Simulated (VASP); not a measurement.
Given:

```
Ti24O47
1.0
    9.31125     0.00000     0.00000
    0.00000     9.31125     0.00000
    0.00000     0.00000     8.90603
Ti O
24 47
Direct
  0.00000   0.00000   0.00000
  0.25000   0.25000   0.16667
  0.00000   0.00000   0.33333
  0.25000   0.25000   0.50000
  0.00000   0.00000   0.66667
  0.25000   0.25000   0.83333
  0.00000   0.50000   0.00000
  0.25000   0.75000   0.16667
  0.00000   0.50000   0.33333
  0.24845   0.74578   0.49867
  0.00000   0.50000   0.66667
  0.25000   0.75000   0.83333
  0.50000   0.00000   0.00000
  0.75000   0.25000   0.16667
  0.50000   0.00000   0.33333
  0.75000   0.25000   0.50000
  0.50000   0.00000   0.66667
  0.75000   0.25000   0.83333
  0.50000   0.50000   0.00000
  0.75000   0.75000   0.16667
  0.49878   0.49586   0.33039
  0.75000   0.75000   0.50000
  0.49608   0.50126   0.66697
  0.75000   0.75000   0.83333
  0.15250   0.15250   0.00000
  0.40250   0.09750   0.16667
  0.09750   0.40250   0.16667
  0.34750   0.34750   0.00000
  0.15250   0.15250   0.33333
  0.40250   0.09750   0.50000
  0.09750   0.40250   0.50000
  0.34290   0.34986   0.33358
  0.15250   0.15250   0.66667
  0.40250   0.09750   0.83333
  0.09750   0.40250   0.83333
  0.34780   0.34343   0.66245
  0.15250   0.65250   0.00000
  0.39755   0.59786   0.16886
  0.09750   0.90250   0.16667
  0.34750   0.84750   0.00000
  0.15670   0.65634   0.32917
  0.09750   0.90250   0.50000
  0.34526   0.85126   0.32850
  0.15551   0.65430   0.66739
  0.39885   0.59293   0.82907
  0.09750   0.90250   0.83333
  0.34592   0.84321   0.67209
  0.65250   0.15250   0.00000
  0.90250   0.09750   0.16667
  0.59750   0.40250   0.16667
  0.84750   0.34750   0.00000
  0.65250   0.15250   0.33333
  0.90250   0.09750   0.50000
  0.59871   0.39752   0.49560
  0.84750   0.34750   0.33333
  0.65250   0.15250   0.66667
  0.90250   0.09750   0.83333
  0.59750   0.40250   0.83333
  0.84750   0.34750   0.66667
  0.65250   0.65250   0.00000
  0.90250   0.59750   0.16667
  0.59750   0.90250   0.16667
  0.84750   0.84750   0.00000
  0.65583   0.64969   0.33469
  0.90250   0.59750   0.50000
  0.59750   0.90250   0.50000
  0.84750   0.84750   0.33333
  0.65013   0.65581   0.67073
  0.90250   0.59750   0.83333
  0.59750   0.90250   0.83333
  0.84750   0.84750   0.66667
```
Cell charge +1.

These are PBE GGA, VASP's PBE PAW potentials (set 64) (plane waves; VASP) values and carry that method's errors. Numerical set-up: PREC = Normal, LREAL = Auto, ISYM = 0, NELECT = 377.0, EDIFF = 1E-5, 400 eV cut-off, 1×1×1 Γ-centred mesh, Gaussian smearing of 0.050 eV, potentials Ti O. Starting moments (MAGMOM): 71*0.0423. The cell's moment is fixed (NUPDOWN = 3). This is an excited high-spin state: the positively charged oxygen vacancy leaves one unpaired electron, which would give 1 μB.

At this cut-off the stress carries a Pulay error, which pulls relaxed volumes low. The cell is charged, with a uniform compensating background. The supercell is sampled at Γ alone, which is coarse: total energies, pressure and levels can be off, energies of defects by several tenths of an eV.

Question: The ions are relaxed. Give the cell that the relaxation ends in.

Answer: 
```
Ti24O47
1.0
    9.31125     0.00000     0.00000
    0.00000     9.31125     0.00000
    0.00000     0.00000     8.90603
Ti O
24 47
Direct
  0.00969   0.99035   0.99982
  0.24753   0.25225   0.16655
  0.99333   0.00582   0.32907
  0.24931   0.25128   0.49990
  0.99340   0.00588   0.67058
  0.24749   0.25226   0.83327
  0.99892   0.50450   0.99985
  0.25122   0.74929   0.16958
  0.99867   0.49981   0.33348
  0.22858   0.77121   0.49992
  0.99814   0.49927   0.66619
  0.25063   0.74863   0.83025
  0.49543   0.00106   0.99991
  0.75743   0.24308   0.16355
  0.50070   0.00182   0.33367
  0.75079   0.24917   0.49985
  0.50012   0.00123   0.66616
  0.75669   0.24238   0.83610
  0.48866   0.51086   0.99977
  0.74738   0.75229   0.16630
  0.51798   0.48159   0.31405
  0.74801   0.74970   0.49986
  0.51790   0.48157   0.68552
  0.74740   0.75226   0.83338
  0.15192   0.15072   0.99979
  0.39978   0.09735   0.16722
  0.09732   0.40183   0.16675
  0.34734   0.35018   0.99986
  0.14999   0.15262   0.33277
  0.39861   0.09671   0.49983
  0.09526   0.39991   0.49981
  0.34923   0.35338   0.33555
  0.15004   0.15258   0.66692
  0.39989   0.09744   0.83247
  0.09737   0.40187   0.83288
  0.34923   0.35338   0.66402
  0.15606   0.64886   0.99993
  0.40436   0.59530   0.17390
  0.10083   0.89889   0.17085
  0.35076   0.84364   0.99974
  0.15870   0.64751   0.33847
  0.09154   0.90818   0.49981
  0.35221   0.84087   0.33855
  0.15877   0.64741   0.66107
  0.40432   0.59522   0.82570
  0.10072   0.89876   0.82877
  0.35214   0.84091   0.66124
  0.65207   0.15022   0.99996
  0.90246   0.09720   0.16237
  0.60160   0.39801   0.15499
  0.84939   0.34759   0.99966
  0.64875   0.15503   0.33273
  0.89767   0.10197   0.49984
  0.59097   0.40856   0.49976
  0.84470   0.35098   0.33279
  0.64870   0.15494   0.66681
  0.90236   0.09711   0.83726
  0.60149   0.39790   0.84456
  0.84458   0.35091   0.66694
  0.64945   0.65219   0.99981
  0.90222   0.59977   0.16722
  0.59771   0.90221   0.16679
  0.84888   0.84771   0.99987
  0.64617   0.65024   0.33558
  0.90280   0.60094   0.49983
  0.59964   0.90425   0.49984
  0.84697   0.84950   0.33287
  0.64616   0.65024   0.66409
  0.90226   0.59981   0.83243
  0.59771   0.90224   0.83290
  0.84695   0.84951   0.66677
```
Cell charge +1. The cell ends with 3.00 μB, on the first 30 sites 0.20 0.09 0.16 0.08 0.16 0.09 0.06 0.08 0.06 0.05 0.06 0.08 0.06 0.09 0.06 0.08 0.06 0.09 0.11 0.09 0.04 0.08 0.04 0.09 0.02 0.01 0.02 0.01 0.02 0.01 μB.

Question: How much energy does the relaxation gain?

Answer: The energy (σ→0) changes by -26.9 meV/atom, in 37 ionic steps, of which the first 25 are listed.

```tsv
step	E(σ→0) (eV)	max force (eV/Å)	pressure (GPa)	volume (Å³)
1	-624.7164	2.517	-6.32	772.15
2	-625.6481	1.636	-6.20	772.15
3	-625.5430	3.075	-5.46	772.15
4	-625.7021	1.617	-6.02	772.15
5	-625.7033	2.015	-5.78	772.15
6	-625.7201	1.778	-5.91	772.15
7	-625.9598	3.553	-5.16	772.15
8	-626.0939	2.454	-5.52	772.15
9	-626.2590	1.522	-5.93	772.15
10	-626.3995	0.563	-5.87	772.15
11	-626.5223	0.308	-5.62	772.15
12	-626.5370	0.293	-5.51	772.15
13	-626.5727	0.253	-5.46	772.15
14	-626.5751	0.334	-5.44	772.15
15	-626.5922	0.430	-5.63	772.15
16	-626.5924	0.366	-5.60	772.15
17	-626.6070	0.116	-5.64	772.15
18	-626.6071	0.129	-5.64	772.15
19	-626.6147	0.164	-5.65	772.15
20	-626.6149	0.198	-5.65	772.15
21	-626.6193	0.112	-5.64	772.15
22	-626.6193	0.122	-5.63	772.15
23	-626.6221	0.088	-5.60	772.15
24	-626.6221	0.085	-5.60	772.15
25	-626.6233	0.079	-5.61	772.15
```

The cell is a supercell with a defect, built from TiO2 (rutile): vac_O, charge +1.
